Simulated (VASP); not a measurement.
Relaxed, unreconstructed slabs of BaTe (rock salt). Level of theory: PBE GGA, VASP's PBE PAW potentials (set 64) (plane waves; VASP).

Slab and bulk use different k-meshes, so the surface energy is good to a few per cent at best.

Task: Order the faces (100) [8 atoms], (110) [12 atoms] by surface energy, lowest first.

Result: (100) [8 atoms] (0.25 J/m²), (110) [12 atoms] (0.50 J/m²)

Runs of the series that failed, ran out of time, didn't relax or are held back are left out, and each face is given by its thickest slab.

The cell is a thin slab with vacuum, built from BaTe (rock salt).
